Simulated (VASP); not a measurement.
Computed with PBEsol GGA, VASP's PBE PAW potentials (set 64) (plane waves; VASP).

VASP input:

KPOINTS:
```
Automatic mesh
0
Gamma
2 4 3
0 0 0
```

**POSCAR**
```
GeSe
1
   11.1277110000     0.0000000000     0.0000000000
    0.0000000000     3.7440160000     0.0000000000
    0.0000000000     0.0000000000     4.6111860000
Ge Se
4 4
Direct
  0.1291000000   0.2500000000   0.1190000000
  0.8709000000   0.7500000000   0.8810000000
  0.3709000000   0.7500000000   0.6190000000
  0.6291000000   0.2500000000   0.3810000000
  0.8492800000   0.2500000000   0.5154700000
  0.1507200000   0.7500000000   0.4845300000
  0.6507200000   0.7500000000   0.0154700000
  0.3492800000   0.2500000000   0.9845300000
```

**INCAR**
```
# general
SYSTEM   =  GeSe
PREC     =  Accurate
ENCUT    =  300
LREAL    =  F
LASPH    =  T

# electronic loop
EDIFF    =  1E-6
NELM     =  100
ALGO     =  Normal
LMAXMIX  =  4

# smearing
ISMEAR   =  0
SIGMA    =  0.01

# functional
GGA      =  PS

# ions
ISIF     =  2

# output
LWAVE    =  F
LCHARG   =  F
```

POTCAR, in this order: Ge_d Se (PBE.64 set). Program: vasp_std.

The run wrote:

File OSZICAR:
```
       N       E                     dE             d eps       ncg     rms          rms(c)
DAV:   1     0.732133279502E+03    0.73213E+03   -0.27813E+04  1440   0.255E+03
DAV:   2     0.971287975119E+02   -0.63500E+03   -0.60912E+03  1152   0.742E+02
DAV:   3    -0.289857156048E+02   -0.12611E+03   -0.12176E+03  1360   0.186E+02
DAV:   4    -0.368666979373E+02   -0.78810E+01   -0.78178E+01  1344   0.539E+01
DAV:   5    -0.370731437577E+02   -0.20645E+00   -0.20625E+00  1360   0.854E+00    0.719E+00
DAV:   6    -0.367388984064E+02    0.33425E+00   -0.56805E-01  1576   0.439E+00    0.447E+00
DAV:   7    -0.366917930134E+02    0.47105E-01   -0.27347E-01  1448   0.205E+00    0.804E-01
DAV:   8    -0.366875323842E+02    0.42606E-02   -0.28627E-02  1520   0.126E+00    0.225E-01
DAV:   9    -0.366877381415E+02   -0.20576E-03   -0.35151E-03  1248   0.293E-01    0.827E-02
DAV:  10    -0.366877509372E+02   -0.12796E-04   -0.27593E-04  1600   0.867E-02    0.330E-02
DAV:  11    -0.366877650796E+02   -0.14142E-04   -0.40438E-05  1496   0.498E-02    0.731E-03
DAV:  12    -0.366877646326E+02    0.44701E-06   -0.32233E-06  1096   0.115E-02
   1 F= -.36687765E+02 E0= -.36687765E+02  d E =-.260788E-22
```

**OUTCAR**
```
------------------------ aborting loop because EDIFF is reached ----------------------------------------
  FORCE on cell =-STRESS in cart. coord.  units (eV):
  Direction    XX          YY          ZZ          XY          YZ          ZX
  --------------------------------------------------------------------------------------
  Total       -0.0467063      1.2556771     -0.9853129      0.0000000      0.0000000      0.0000000
  in kB       -0.3895203     10.4720667     -8.2172891      0.0000000      0.0000000      0.0000000
  external PRESSURE =       0.6217524 kB  Pullay stress =       0.0000000 kB
  volume of cell :      192.11
      direct lattice vectors                 reciprocal lattice vectors
    11.127711000  0.000000000  0.000000000     0.089865741  0.000000000  0.000000000
     0.000000000  3.744016000  0.000000000     0.000000000  0.267092876  0.000000000
     0.000000000  0.000000000  4.611186000     0.000000000  0.000000000  0.216863948
  FREE ENERGIE OF THE ION-ELECTRON SYSTEM (eV)
  ---------------------------------------------------
  free  energy   TOTEN  =       -36.6877646326 eV

  energy  without entropy=      -36.6877646326  energy(sigma->0) =      -36.68776463
```
(Selected blocks of OUTCAR.)

At this cut-off the stress carries a Pulay error, which pulls relaxed volumes low.

The structure comes from a computed database's GeSe entry; how it stands against other phases isn't given here. The cell was not relaxed at this level. The k-mesh is coarse (spacing up to 0.45 per Å, 2π included), so the numbers may not be converged in it.
